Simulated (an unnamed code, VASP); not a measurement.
# C ((7,0) C nanotube) in two plane-wave programs, part 2 of 3

One calculation is typed for both programs; each brings its own data sets. How far apart do they land? Of the first pair: The structure shown is the start of the unnamed-code relaxation below; VASP solves that cell, so the two are compared at the walk's first step.

VASP 6.6.1 and the unnamed code.

So far: The structure; the unnamed code: relaxation, PBE.

### 3. VASP: single point, PBE, start cell, pair 1

Level of this step: PBE; plane waves and PAW (C) (VASP).

The same cell, functional, mesh and smearing now go to VASP, with its own data sets.

Lines of VASP's logs that name or quote its potential files are left out.

The input, INCAR:

```
SYSTEM = C
PREC = Accurate
ENCUT = 520
EDIFF = 1E-06
NELM = 120
ISMEAR = -1
SIGMA = 0.05
LREAL = .FALSE.
ALGO = Normal
GGA = PE
NBANDS = 76
LORBIT = 11
LWAVE = .FALSE.
LCHARG = .FALSE.
ISIF = 2
LASPH = .TRUE.
GGA_COMPAT = .FALSE.
KPAR = 4
```

The input, POSCAR:

```
C
1.0
   12.2800000000      0.0000000000      0.0000000000
    0.0000000000     12.1430000000      0.0000000000
    0.0000000000      0.0000000000      4.0130767036
C
28
Direct
    0.2948370521      0.5999060364      0.0005472734
    0.2948370521      0.4000782344      0.0005472734
    0.4493355048      0.7245007000      0.0005434110
    0.4493355048      0.2754835708      0.0005434110
    0.6419798046      0.6800203410      0.0005381781
    0.6419798046      0.3199639298      0.0005381781
    0.7277432410      0.4999921354      0.0005391748
    0.2948370521      0.5999060364      0.3327860015
    0.2948370521      0.4000782344      0.3327860015
    0.4493355048      0.7245007000      0.3327898639
    0.4493355048      0.2754835708      0.3327898639
    0.6419798046      0.6800203410      0.3327950968
    0.6419798046      0.3199639298      0.3327950968
    0.7277432410      0.4999921354      0.3327941001
    0.2722737785      0.4999921354      0.5005391748
    0.3580372150      0.6800203410      0.5005381781
    0.3580372150      0.3199639298      0.5005381781
    0.5506815146      0.7245007000      0.5005434110
    0.5506815146      0.2754835708      0.5005434110
    0.7051799674      0.5999060364      0.5005472734
    0.7051799674      0.4000782344      0.5005472734
    0.2722737785      0.4999921354      0.8327941001
    0.3580372150      0.6800203410      0.8327950968
    0.3580372150      0.3199639298      0.8327950968
    0.5506815146      0.7245007000      0.8327898639
    0.5506815146      0.2754835708      0.8327898639
    0.7051799674      0.5999060364      0.8327860015
    0.7051799674      0.4000782344      0.8327860015
```

The input, KPOINTS:

```
Automatic mesh
0
Gamma
1 1 15
0 0 0
```

PAW data sets: C (PBE family, release 64).

On the command line:

```bash
mpirun -np 4 vasp_std
```

Numbers of over 12 decimals in the logs are rounded to 6 here.

The program printed:

```text
[banner, memory and clock lines left out]
running    4 mpi-ranks, on    1 nodes
 distrk:  each k-point on    1 cores,    4 groups
 distr:  one band on    1 cores,    1 groups

 POSCAR found type information on POSCAR C
 POSCAR found :  1 types and      28 ions
|                                                                             |
|               ----> ADVICE to this user running VASP <----                  |
|                                                                             |
|     You have a (more or less) 'large supercell' and for larger cells it     |
|     might be more efficient to use real-space projection operators.         |
|     Therefore, try LREAL= Auto in the INCAR file.                           |
|     Mind: For very accurate calculation, you might also keep the            |
|     reciprocal projection scheme (i.e. LREAL=.FALSE.).                      |
|                                                                             |

 LDA part: xc-table for (Slater+PW92), standard interpolation
 POSCAR, INCAR and KPOINTS ok, starting setup
 FFT: planning ... GRIDC
 FFT: planning ... GRID_SOFT
 FFT: planning ... GRID
 WAVECAR not read
 entering main loop
       N       E                     dE             d eps       ncg     rms          rms(c)
DAV:   1     0.899099646799E+03    0.89910E+03   -0.49233E+04  1240   0.123E+03
DAV:   2    -0.145846440656E+03   -0.10449E+04   -0.10017E+04  1716   0.300E+02
DAV:   3    -0.267381585194E+03   -0.12154E+03   -0.12037E+03  1472   0.106E+02
DAV:   4    -0.270731457765E+03   -0.33499E+01   -0.33353E+01  1528   0.209E+01
DAV:   5    -0.270834271897E+03   -0.10281E+00   -0.10267E+00  1636   0.318E+00    0.264E+01
DAV:   6    -0.253741590454E+03    0.17093E+02   -0.15773E+01  1408   0.125E+01    0.154E+01
DAV:   7    -0.247665124224E+03    0.60765E+01   -0.20778E+01  1424   0.141E+01    0.445E+00
DAV:   8    -0.247662800972E+03    0.23233E-02   -0.10428E+00  1416   0.351E+00    0.680E-01
DAV:   9    -0.247638150959E+03    0.24650E-01   -0.10492E-01  1420   0.102E+00    0.314E-01
DAV:  10    -0.247633890390E+03    0.42606E-02   -0.21889E-02  1524   0.440E-01    0.154E-01
DAV:  11    -0.247634719539E+03   -0.82915E-03   -0.18593E-02  1272   0.323E-01    0.116E-01
DAV:  12    -0.247636177177E+03   -0.14576E-02   -0.22118E-03  1296   0.152E-01    0.462E-02
DAV:  13    -0.247637063311E+03   -0.88613E-03   -0.10374E-03  1292   0.860E-02    0.438E-02
DAV:  14    -0.247641517853E+03   -0.44545E-02   -0.68191E-04  1404   0.582E-02    0.500E-02
DAV:  15    -0.247642890744E+03   -0.13729E-02   -0.21308E-04  1372   0.260E-02    0.159E-02
DAV:  16    -0.247643408747E+03   -0.51800E-03   -0.12515E-04  1296   0.216E-02    0.687E-03
DAV:  17    -0.247643412181E+03   -0.34344E-05   -0.45146E-06  1164   0.581E-03    0.279E-03
DAV:  18    -0.247643412199E+03   -0.18170E-07   -0.10088E-06  1024   0.326E-03
   1 F= -.24764341E+03 E0= -.24763783E+03  d E =-.111652E-01
```

OUTCAR, selected parts (step 3):

```text
ion  position               nearest neighbor table
   1  0.295  0.600  0.001-   8 1.33  23 1.41  22 1.41
   2  0.295  0.400  0.001-   9 1.33  24 1.41  22 1.41
   3  0.449  0.725  0.001-  10 1.33  23 1.41  25 1.41
   4  0.449  0.275  0.001-  11 1.33  24 1.41  26 1.41
   5  0.642  0.680  0.001-  12 1.33  25 1.41  27 1.41
   6  0.642  0.320  0.001-  13 1.33  26 1.41  28 1.41
   7  0.728  0.500  0.001-  14 1.33  27 1.41  28 1.41
   8  0.295  0.600  0.333-   1 1.33  16 1.41  15 1.41
   9  0.295  0.400  0.333-   2 1.33  17 1.41  15 1.41
  10  0.449  0.725  0.333-   3 1.33  16 1.41  18 1.41
  11  0.449  0.275  0.333-   4 1.33  17 1.41  19 1.41
  12  0.642  0.680  0.333-   5 1.33  18 1.41  20 1.41
  13  0.642  0.320  0.333-   6 1.33  19 1.41  21 1.41
  14  0.728  0.500  0.333-   7 1.33  20 1.41  21 1.41
  15  0.272  0.500  0.501-  22 1.33   9 1.41   8 1.41
  16  0.358  0.680  0.501-  23 1.33  10 1.41   8 1.41
  17  0.358  0.320  0.501-  24 1.33  11 1.41   9 1.41
  18  0.551  0.725  0.501-  25 1.33  12 1.41  10 1.41
  19  0.551  0.275  0.501-  26 1.33  13 1.41  11 1.41
  20  0.705  0.600  0.501-  27 1.33  12 1.41  14 1.41
  21  0.705  0.400  0.501-  28 1.33  13 1.41  14 1.41
  22  0.272  0.500  0.833-  15 1.33   2 1.41   1 1.41
  23  0.358  0.680  0.833-  16 1.33   3 1.41   1 1.41
  24  0.358  0.320  0.833-  17 1.33   4 1.41   2 1.41
  25  0.551  0.725  0.833-  18 1.33   5 1.41   3 1.41
  26  0.551  0.275  0.833-  19 1.33   6 1.41   4 1.41
  27  0.705  0.600  0.833-  20 1.33   5 1.41   7 1.41
  28  0.705  0.400  0.833-  21 1.33   6 1.41   7 1.41

  LATTYP: Found a simple orthorhombic cell.
 ALAT       =     4.0130767036
 B/A-ratio  =     3.0258579382
 C/A-ratio  =     3.0599963337

 Subroutine GETGRP returns: Found  8 space group operations
 (whereof  1 operations were pure point group operations)

The static configuration has the point symmetry C_1 .
 The point group associated with its full space group is D_2h.

 Found      8 irreducible k-points:

   k-points           NKPTS =      8   k-points in BZ     NKDIM =      8   number of bands    NBANDS=     76

   dimension x,y,z NGX =    96 NGY =   90 NGZ =   30
   dimension x,y,z NGXF=   192 NGYF=  180 NGZF=   60

   ENCUT  =  520.0 eV  38.22 Ry    6.18 a.u.  22.83 22.58  7.46*2*pi/ulx,y,z

   NELECT =     112.0000    total number of electrons

 k-points in reciprocal lattice and weights: Automatic mesh
   0.00000000  0.00000000  0.00000000       0.067
   0.00000000  0.00000000  0.06666667       0.133
   0.00000000  0.00000000  0.13333333       0.133
   0.00000000  0.00000000  0.20000000       0.133
   0.00000000  0.00000000  0.26666667       0.133
   0.00000000  0.00000000  0.33333333       0.133
   0.00000000  0.00000000  0.40000000       0.133
   0.00000000  0.00000000  0.46666667       0.133

 average (electrostatic) potential at core
       1 -55.8950       2 -55.8950       3 -55.8951       4 -55.8951       5 -55.8954
       6 -55.8954       7 -55.8958       8 -55.8950       9 -55.8950      10 -55.8951
      11 -55.8951      12 -55.8954      13 -55.8954      14 -55.8958      15 -55.8958
      16 -55.8954      17 -55.8954      18 -55.8951      19 -55.8951      20 -55.8950
      21 -55.8950      22 -55.8958      23 -55.8954      24 -55.8954      25 -55.8951
      26 -55.8951      27 -55.8950      28 -55.8950

 E-fermi :  -0.6585

 k-point     1 :       0.0000    0.0000    0.0000
  band No.  band energies     occupation
    ...
     51      -2.1463      2.00000
     52      -2.1387      2.00000
     53      -1.8984      2.00000
     54      -1.8981      2.00000
     55      -0.9626      1.99545
     56      -0.4255      0.01875
     57      -0.4246      0.01843
     58      -0.4210      0.01715
     59      -0.4187      0.01638
     60      -0.3914      0.00953
    ...

 k-point     2 :       0.0000    0.0000    0.0667
  band No.  band energies     occupation
    ...
     53      -2.1562      2.00000
     54      -2.1488      2.00000
     55      -1.0590      1.99934
     56      -1.0575      1.99932
     57      -0.6544      0.95897
     58      -0.0765      0.00002
     59      -0.0733      0.00002
     60       0.1933      0.00000
     61       0.1952      0.00000
     62       1.8057      0.00000
    ...

 k-point     3 :       0.0000    0.0000    0.1333
  band No.  band energies     occupation
    ...
     52      -2.8469      2.00000
     53      -2.1903      2.00000
     54      -2.1839      2.00000
     55      -1.7034      2.00000
     56      -1.7019      2.00000
     57      -0.0736      0.00002
     58       0.5279      0.00000
     59       0.5317      0.00000
     60       0.7849      0.00000
     61       0.7871      0.00000
    ...

  Total       11.6846158     11.6865108    111.5499984      0.0000000      0.0000000      0.0000000
  in kB       31.2840662     31.2891400    298.6608718      0.0000000      0.0000000      0.0000000
  external PRESSURE =     120.4113593 kB  Pullay stress =       0.0000000 kB

  energy-cutoff  :      520.00
  volume of cell :      598.41
      direct lattice vectors                 reciprocal lattice vectors
    12.280000000  0.000000000  0.000000000     0.081433225  0.000000000  0.000000000
     0.000000000 12.143000000  0.000000000     0.000000000  0.082351972  0.000000000
     0.000000000  0.000000000  4.013076704     0.000000000  0.000000000  0.249185369

 POSITION                                       TOTAL-FORCE (eV/Angst)
 -----------------------------------------------------------------------------------
      3.62060      7.28466      0.00220        -0.273326      0.131733     -1.262479
      3.62060      4.85815      0.00220        -0.273326     -0.131733     -1.262479
      5.51784      8.79761      0.00218        -0.067304      0.296289     -1.260230
      5.51784      3.34520      0.00218        -0.067304     -0.296289     -1.260230
      7.88351      8.25749      0.00216         0.189357      0.237056     -1.259526
      7.88351      3.88532      0.00216         0.189357     -0.237056     -1.259526
      8.93669      6.07140      0.00216         0.303500     -0.000000     -1.260170
      3.62060      7.28466      1.33550        -0.273326      0.131733      1.262479
      3.62060      4.85815      1.33550        -0.273326     -0.131733      1.262479
      5.51784      8.79761      1.33551        -0.067304      0.296289      1.260230
      5.51784      3.34520      1.33551        -0.067304     -0.296289      1.260230
      7.88351      8.25749      1.33553         0.189357      0.237056      1.259526
      7.88351      3.88532      1.33553         0.189357     -0.237056      1.259526
      8.93669      6.07140      1.33553         0.303500     -0.000000      1.260170
      3.34352      6.07140      2.00870        -0.303500     -0.000000     -1.260170
      4.39670      8.25749      2.00870        -0.189357      0.237056     -1.259526
      4.39670      3.88532      2.00870        -0.189357     -0.237056     -1.259526
      6.76237      8.79761      2.00872         0.067304      0.296289     -1.260230
      6.76237      3.34520      2.00872         0.067304     -0.296289     -1.260230
      8.65961      7.28466      2.00873         0.273326      0.131733     -1.262479
      8.65961      4.85815      2.00873         0.273326     -0.131733     -1.262479
      3.34352      6.07140      3.34207        -0.303500     -0.000000      1.260170
      4.39670      8.25749      3.34207        -0.189357      0.237056      1.259526
      4.39670      3.88532      3.34207        -0.189357     -0.237056      1.259526
      6.76237      8.79761      3.34205         0.067304      0.296289      1.260230
      6.76237      3.34520      3.34205         0.067304     -0.296289      1.260230
      8.65961      7.28466      3.34203         0.273326      0.131733      1.262479
      8.65961      4.85815      3.34203         0.273326     -0.131733      1.262479
 -----------------------------------------------------------------------------------
    total drift:                                0.000007     -0.000000      0.000000

  FREE ENERGIE OF THE ION-ELECTRON SYSTEM (eV)
  ---------------------------------------------------
  free  energy   TOTEN  =      -247.6434121994 eV

  energy  without entropy=     -247.6322470391  energy(sigma->0) =     -247.63782962

 total charge
# of ion       s       p       d       tot
------------------------------------------
    1        0.886   1.868   0.000   2.754
    2        0.886   1.868   0.000   2.754
    3        0.886   1.868   0.000   2.753
    4        0.886   1.868   0.000   2.753
    5        0.886   1.868   0.000   2.753
    6        0.886   1.868   0.000   2.753
    7        0.886   1.867   0.000   2.753
    8        0.886   1.868   0.000   2.754
    9        0.886   1.868   0.000   2.754
   10        0.886   1.868   0.000   2.753
   11        0.886   1.868   0.000   2.753
   12        0.886   1.868   0.000   2.753
   13        0.886   1.868   0.000   2.753
   14        0.886   1.867   0.000   2.753
   15        0.886   1.867   0.000   2.753
   16        0.886   1.868   0.000   2.753
   17        0.886   1.868   0.000   2.753
   18        0.886   1.868   0.000   2.753
   19        0.886   1.868   0.000   2.753
   20        0.886   1.868   0.000   2.754
   21        0.886   1.868   0.000   2.754
   22        0.886   1.867   0.000   2.753
   23        0.886   1.868   0.000   2.753
   24        0.886   1.868   0.000   2.753
   25        0.886   1.868   0.000   2.753
   26        0.886   1.868   0.000   2.753
   27        0.886   1.868   0.000   2.754
   28        0.886   1.868   0.000   2.754
--------------------------------------------------
tot         24.805  52.291   0.000  77.096

[... 3 further parts left out ...]
```

### 4. Comparison

Known differences besides the potentials themselves: the cutoff is 420 eV in the unnamed code and 520 eV in VASP. Total energies have different zeros and are not compared.

Forces on 10 of the 28 atoms, those with the largest forces and the largest differences (eV/Å; atoms numbered as in POSCAR):

```
atom         unnamed x, y, z            VASP x, y, z
  C1   -0.258, 0.124, -1.258   -0.273, 0.132, -1.262
  C2  -0.258, -0.124, -1.258  -0.273, -0.132, -1.262
  C5    0.179, 0.224, -1.256    0.189, 0.237, -1.260
  C6   0.179, -0.224, -1.256   0.189, -0.237, -1.260
  C8    -0.258, 0.124, 1.258    -0.273, 0.132, 1.262
  C9   -0.258, -0.124, 1.258   -0.273, -0.132, 1.262
 C13    0.179, -0.224, 1.256    0.189, -0.237, 1.260
 C21   0.258, -0.124, -1.258   0.273, -0.132, -1.262
 C27     0.258, 0.124, 1.258     0.273, 0.132, 1.262
 C28    0.258, -0.124, 1.258    0.273, -0.132, 1.262
```

The forces differ by 10.0 meV/Å r.m.s., which is 1.3 % of the r.m.s. force of 0.749 eV/Å (both taken over all components).

### 5. The unnamed code: relaxation, PBE

The two programs are compared at the cell with which this relaxation starts, whose forces are those of its first step. The cell compared in this pair holds 655.71 Å³, against 598.41 Å³ for the pair before.

The structure compared here is the start of the unnamed-code relaxation; VASP solves that cell, so the two are compared at the walk's first step.

The input, input.yaml:

```yaml
crystal:
  lattice:
    - [12.28, 0.0, 0.0]
    - [0.0, 12.143, 0.0]
    - [0.0, 0.0, 4.3973074518]
  atoms:
    - { symbol: C, position: [0.294837054, 0.599906036, 0.000547263] }
    - { symbol: C, position: [0.294837054, 0.400078229, 0.000547263] }
    - { symbol: C, position: [0.449335517, 0.724500678, 0.000543421] }
    - { symbol: C, position: [0.449335517, 0.275483587, 0.000543421] }
    - { symbol: C, position: [0.641979786, 0.680020311, 0.000538258] }
    - { symbol: C, position: [0.641979786, 0.319963954, 0.000538258] }
    - { symbol: C, position: [0.727743252, 0.499992133, 0.00053924] }
    - { symbol: C, position: [0.294837054, 0.599906036, 0.33278607] }
    - { symbol: C, position: [0.294837054, 0.400078229, 0.33278607] }
    - { symbol: C, position: [0.449335517, 0.724500678, 0.332789912] }
    - { symbol: C, position: [0.449335517, 0.275483587, 0.332789912] }
    - { symbol: C, position: [0.641979786, 0.680020311, 0.332795075] }
    - { symbol: C, position: [0.641979786, 0.319963954, 0.332795075] }
    - { symbol: C, position: [0.727743252, 0.499992133, 0.332794093] }
    - { symbol: C, position: [0.272273786, 0.499992133, 0.50053924] }
    - { symbol: C, position: [0.358037252, 0.680020311, 0.500538258] }
    - { symbol: C, position: [0.358037252, 0.319963954, 0.500538258] }
    - { symbol: C, position: [0.55068152, 0.724500678, 0.500543421] }
    - { symbol: C, position: [0.55068152, 0.275483587, 0.500543421] }
    - { symbol: C, position: [0.705179983, 0.599906036, 0.500547263] }
    - { symbol: C, position: [0.705179983, 0.400078229, 0.500547263] }
    - { symbol: C, position: [0.272273786, 0.499992133, 0.832794093] }
    - { symbol: C, position: [0.358037252, 0.680020311, 0.832795075] }
    - { symbol: C, position: [0.358037252, 0.319963954, 0.832795075] }
    - { symbol: C, position: [0.55068152, 0.724500678, 0.832789912] }
    - { symbol: C, position: [0.55068152, 0.275483587, 0.832789912] }
    - { symbol: C, position: [0.705179983, 0.599906036, 0.83278607] }
    - { symbol: C, position: [0.705179983, 0.400078229, 0.83278607] }
kpoints:
  mp_grid: { grid: [1, 1, 14] }
  band_path: { path: ["Γ", Z], npoints: 50 }
scf:
  occupations: { method: fermi_dirac, width: 0.05 }
hamiltonian:
  xc: pbe
relax:
  max_steps: 40
  f_tol: 0.02
output:
  stress: true
```

On the command line:

```bash
dft run input.yaml --threads 4 --pin off --max-ram 16384MiB --backend cpu --events-out ev --progress --plain --runs-dir out
```

The program printed:

```text
[...]
Crystal: 28 atoms, lattice volume = 655.709 Å³
Basis set: ecut = 420 eV, 12863 PW (Γ), exchange–correlation on 180×180×60 points (8 copies of the dense FFT grid, shifted against one another)
Bands: 84, of which v1, the nominal top of the filled ones, is band 56 counted from 1 (55 counted from 0)
Symmetry: 8 space group operations
[...]
- { symbol: C, position: [0.641237, 0.320906, 0.00129771] }
    - { symbol: C, position: [0.726554, 0.499992, 0.00129865] }
    - { symbol: C, position: [0.295909, 0.599384, 0.332026] }
[...]
- { symbol: C, position: [0.550416, 0.723325, 0.832028] }
    - { symbol: C, position: [0.550416, 0.276660, 0.832028] }
    - { symbol: C, position: [0.704108, 0.599384, 0.832026] }
    - { symbol: C, position: [0.704108, 0.400600, 0.832026] }
[key lines of the parts left out:]
SCF converged after 4 iterations
Free energy (F): -7018.445918 eV
Fermi energy:    -0.483702 eV
P = ⅓ Tr σ = -3.6075 GPa (-36.075 kbar)
```

Wall time 61 s (4 threads of Arm Neoverse V1, shared host); peak memory 2.2 GiB.

(Continued in part 3 of 3.)

[Lines on the potential files, build, host, timing and source positions are cut from VASP's logs without a mark.]

[Logs are printed without paths, hosts, clocks, repeated set-up lines and the standing remarks that a program may print on its own settings, such as how far it seeks lower states.]

[Hosts, paths, dates, database ids (printed as entryN), source tags and the programs' standing remarks are cut or masked in the printed files.]

[VASP runs that did not converge can be left out without a line of their own.]
